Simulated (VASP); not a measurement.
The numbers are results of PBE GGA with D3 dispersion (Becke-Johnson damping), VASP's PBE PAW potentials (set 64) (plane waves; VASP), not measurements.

Input for VASP

File POSCAR:
```
N2
1.0
 12.0000000000   0.0000000000   0.0000000000
  0.0000000000  12.5000000000   0.0000000000
  0.0000000000   0.0000000000  13.0000000000
N
2
Direct
  0.5000000000   0.5000000000   0.5428680150
  0.5000000000   0.5000000000   0.4571319850
```

INCAR:
```
LASPH=.TRUE.   ! aspherical one-centre terms
SIGMA=0.05
IVDW=12
SYSTEM=N2
LREAL=Auto
PREC=Normal
ALGO=Normal   ! blocked Davidson
LCHARG=.FALSE.
SYMPREC=1E-4
NELMIN=4
NELM=100   ! most electronic steps
LWAVE=.FALSE.
ENCUT=450
ISMEAR=0   ! Gaussian
GGA=PE
EDIFF=1E-6   ! SCF stop (eV)
LORBIT=11   ! lm-projected
LVHAR=.TRUE.
```

### KPOINTS
```
Regular mesh
0
Gamma
  1 1 1
```

POTCAR, in this order: N (PBE.64 set). Program: vasp_gam. Read from the step before: WAVECAR.

The run wrote:

File OSZICAR:
```
       N       E                     dE             d eps       ncg     rms          rms(c)
DAV:   1    -0.166449032460E+02   -0.16645E+02   -0.28406E-06    19   0.118E-02    0.209E-03
DAV:   2    -0.166449031746E+02    0.71431E-07   -0.23607E-07    18   0.380E-03    0.831E-04
DAV:   3    -0.166449031684E+02    0.61902E-08   -0.86996E-08    19   0.208E-03    0.124E-04
DAV:   4    -0.166449031668E+02    0.15335E-08   -0.25633E-10    20   0.340E-04
   1 F= -.16656751E+02 E0= -.16656751E+02  d E =-.594860E-11
```

### OUTCAR
```
------------------------ aborting loop because EDIFF is reached ----------------------------------------
 Edisp (eV)   -0.01185
  FORCE on cell =-STRESS in cart. coord.  units (eV):
  Direction    XX          YY          ZZ          XY          YZ          ZX
  --------------------------------------------------------------------------------------
  Total      -0.33646    -0.33218    -0.33985     0.00000     0.00000     0.00000
  in kB      -0.27645    -0.27293    -0.27923     0.00000     0.00000     0.00000
  external pressure =       -0.28 kB  Pullay stress =        0.00 kB
  volume of cell :     1950.00
      direct lattice vectors                 reciprocal lattice vectors
    12.000000000  0.000000000  0.000000000     0.083333333  0.000000000  0.000000000
     0.000000000 12.500000000  0.000000000     0.000000000  0.080000000  0.000000000
     0.000000000  0.000000000 13.000000000     0.000000000  0.000000000  0.076923077
 POSITION                                       TOTAL-FORCE (eV/Angst)
 -----------------------------------------------------------------------------------
      6.00000      6.25000      7.05728         0.000000     -0.000000      0.008926
      6.00000      6.25000      5.94272         0.000000      0.000000     -0.008926
 -----------------------------------------------------------------------------------
    total drift:                                0.000000      0.000000      0.000000
  FREE ENERGIE OF THE ION-ELECTRON SYSTEM (eV)
  ---------------------------------------------------
  free  energy   TOTEN  =       -16.6567505360 eV

  energy  without entropy=      -16.6567505360  energy(sigma->0) =      -16.65675054

 total charge

# of ion       s       p       d       tot
------------------------------------------
    1        1.378   2.452   0.000   3.830
    2        1.378   2.452   0.000   3.830
--------------------------------------------------
tot          2.755   4.904   0.000   7.659
```
(Selected blocks of OUTCAR.)

At this cut-off the stress carries a Pulay error, which pulls relaxed volumes low.

The cell is a molecule in a box.
